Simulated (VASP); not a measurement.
VASP runs on Ge₂Pt (space group Pnnm) share one base input (LDA (Ceperley-Alder, Perdew-Zunger), plane waves, VASP's LDA PAW potentials (set 64)) and change the settings named in each case.

KPOINTS:
```
Automatic mesh
0
Gamma
3 3 6
0 0 0
```

**INCAR**
```
# general
SYSTEM  = Ge2Pt
PREC    = Accurate
ENCUT   = 300
LREAL   = .FALSE.
LASPH   = .TRUE.

# electronic loop
EDIFF   = 1E-6
NELM    = 100
ALGO    = Normal
LMAXMIX = 6

# smearing
ISMEAR  = -1
SIGMA   = 0.05

# ions
ISIF    = 2

# output
LWAVE   = .FALSE.
LCHARG  = .FALSE.
```

**POSCAR**
```
Ge2Pt
12.443260
  0.4613839139   0.0000000000   0.0000000000
  0.0000000000   0.5000000000   0.0000000000
  0.0000000000   0.0000000000   0.2401910753
Ge Pt
4 2
Cart
  0.3831285882   0.1866000000   0.0000000000
  0.0782553256   0.3134000000   0.0000000000
  0.1524366313   0.0634000000   0.1200955377
  0.3089472826   0.4366000000   0.1200955377
  0.0000000000   0.0000000000   0.0000000000
  0.2306919569   0.2500000000   0.1200955377
```

POTCAR, in this order: Ge_d Pt (LDA.64 set). Program: vasp_std.

```tsv
change	E(σ→0) (eV/atom)	pressure (GPa)	−TS (eV)
base run	-6.3508	-5.71	-0.0106
GGA = PS, POTCAR Ge_d Pt (PBE.64 set)	-6.0058	[?]	-0.0106
GGA_COMPAT = .FALSE., LNONCOLLINEAR = .TRUE., LSORBIT = .TRUE., MAGMOM = 0.0 0.0 0.0 0.0 0.0 0.0 0.0 0.0 0.0 0.0 0.0 0.0 0.0 0.0 0.0 0.0 0.0 0.0, program vasp_ncl	-6.4707	-5.87	-0.0114
KPOINTS 2×2×4 Γ-centred mesh	-6.2583	-6.64	-0.0372
```

Task: Fill in the missing entries.

Result: 
- GGA = PS, POTCAR Ge_d Pt (PBE.64 set), pressure (GPa): -3.26

Energies of different potentials or functionals have different zeros.  Unless said otherwise, spin-orbit coupling is left out, though it shifts the bands of the heavy elements here. At 300 eV the pressure can carry a Pulay error.

Left out are runs that ran out of time, are held back, or changed the cell or the kind of run, fixed moments of cells without a moment, rows past the twelfth, gaps on odd meshes, pressures of charged cells and columns that move by less than the noise.

The structure comes from a computed database's Ge2Pt entry (Pnnm); how it stands against other phases isn't given here. The cell was not relaxed at this level.
